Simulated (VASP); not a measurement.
Output of a VASP run:

OSZICAR:
```
       N       E                     dE             d eps       ncg     rms          rms(c)
DAV:   1     0.939018711912E+02    0.93902E+02   -0.92875E+03   576   0.115E+03
DAV:   2    -0.186999624967E+01   -0.95772E+02   -0.93404E+02   680   0.236E+02
DAV:   3    -0.582456885123E+01   -0.39546E+01   -0.39485E+01   632   0.429E+01
DAV:   4    -0.584571302656E+01   -0.21144E-01   -0.21143E-01   674   0.388E+00
DAV:   5    -0.584590713111E+01   -0.19410E-03   -0.19410E-03   650   0.371E-01    0.258E+00
DAV:   6    -0.557379057271E+01    0.27212E+00   -0.47171E-01   628   0.372E+00    0.151E+00
DAV:   7    -0.554450749085E+01    0.29283E-01   -0.15365E-01   578   0.187E+00    0.834E-01
DAV:   8    -0.554524432384E+01   -0.73683E-03   -0.18981E-02   608   0.996E-01    0.137E-01
DAV:   9    -0.554503800079E+01    0.20632E-03   -0.16373E-03   664   0.228E-01    0.807E-02
DAV:  10    -0.554519799026E+01   -0.15999E-03   -0.36869E-04   578   0.110E-01    0.223E-02
DAV:  11    -0.554519430467E+01    0.36856E-05   -0.40932E-05   626   0.463E-02    0.530E-03
DAV:  12    -0.554519513329E+01   -0.82862E-06   -0.33110E-06   608   0.117E-02    0.214E-03
DAV:  13    -0.554519521412E+01   -0.80832E-07   -0.21222E-07   582   0.306E-03
   1 F= -.55451952E+01 E0= -.55451952E+01  d E =-.149965E-11
```

OUTCAR:
```
------------------------ aborting loop because EDIFF is reached ----------------------------------------
  FORCE on cell =-STRESS in cart. coord.  units (eV):
  Direction    XX          YY          ZZ          XY          YZ          ZX
  --------------------------------------------------------------------------------------
  Total        0.0350394      0.0350394      0.0350394      0.0000000      0.0000000     -0.0000000
  in kB        0.8477692      0.8477692      0.8477692      0.0000000      0.0000000     -0.0000000
  external PRESSURE =       0.8477692 kB  Pullay stress =       0.0000000 kB
  volume of cell :       66.22
      direct lattice vectors                 reciprocal lattice vectors
     4.045727865  0.000000000  0.000000000     0.247174312  0.000000000  0.000000000
     0.000000000  4.045727865  0.000000000     0.000000000  0.247174312  0.000000000
     0.000000000  0.000000000  4.045727865     0.000000000  0.000000000  0.247174312
  FREE ENERGIE OF THE ION-ELECTRON SYSTEM (eV)
  ---------------------------------------------------
  free  energy   TOTEN  =        -5.5451952141 eV

  energy  without entropy=       -5.5451952141  energy(sigma->0) =       -5.54519521
```
(Selected blocks of OUTCAR.)

POSCAR:
```
TlBr
1
    4.0457278653    -0.0000000000    -0.0000000000
    0.0000000000     4.0457278653     0.0000000000
   -0.0000000000     0.0000000000     4.0457278653
Tl Br
1 1
Direct
  0.0000000000   0.0000000000   0.0000000000
  0.5000000000   0.5000000000   0.5000000000
```

Task: Write an INCAR and KPOINTS that could have produced this output.

Result: This is not unique; one that fits is the input of the run itself, PBE GGA, plane waves, VASP's PBE PAW potentials (set 64).

**INCAR**
```
SYSTEM = TlBr
ISIF = 2   ! forces and stress, cell fixed
GGA = PE
ALGO = Normal   ! blocked Davidson
LASPH = .True.   ! aspherical one-centre terms
ISMEAR = 0
ENCUT = 480
LMAXMIX = 4
EDIFF = 1E-7   ! SCF stop (eV)
NELM = 100   ! most electronic steps
LREAL = .False.   ! projection in real space or not
PREC = Accurate
LCHARG = .False.
LWAVE = .False.
SIGMA = 0.05   ! width (eV)
```

### KPOINTS
```
K-points
0
G
 6 6 6
0 0 0
```

POTCAR, in this order: Tl_d Br (PBE.64 set). Program: vasp_std.

The compound is TlBr in the CsCl type structure. It was relaxed first.
